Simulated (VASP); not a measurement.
A run of VASP 6.6.1 is set up as follows.

File INCAR:

```
PREC = Accurate ; ENCUT = 520
EDIFF = 1E-6 ; ISMEAR = 0
SIGMA = 0.02 ; LREAL = False
LASPH = True ; NELM = 100
ALGO = Fast ; ISIF = 2
LWAVE = False ; LCHARG = True
LDIPOL = True ; IDIPOL = 3
DIPOL = 0.5 0.5 0.500 ; GGA = PE
IVDW = 12 ; LELF = True
LVHAR = True ; LVACPOTAV = True
NBANDS = 15
```

File KPOINTS:

```
regular mesh
0
Gamma
  9 9 1
```

POSCAR

```
MgCl2
1.0
    3.3750572484      0.0000000000      0.0000000000
   -1.6875286242      2.9228853163      0.0000000000
    0.0000000000      0.0000000000     32.0000000000
Mg Cl
1 2
Direct
    0.0000000000      0.0000000000      0.5000000000
    0.3333333333      0.6666666667      0.5487601182
    0.3333333333      0.6666666667      0.4512398818
```

Potentials or basis: VASP PAW PBE potentials, release 64 (Mg, Cl).

Launch:

```sh
$ cat potpaw_PBE.64/Mg/POTCAR potpaw_PBE.64/Cl/POTCAR > POTCAR
$ mpirun -np 1 vasp_std > vasp.out
```

(1) Estimate the dispersion energy per atom.

(2) What does it give for the largest force?

## Answers

(1) -0.189 eV.

(2) 0.021 eV/Å.

Time and hardware: the PBE+D3(BJ) single point behind this (3 atoms in its input) took 83 s of wall time on one MPI rank of AMD EPYC 9R45 (Zen 5). The host was shared, so the time is rough.
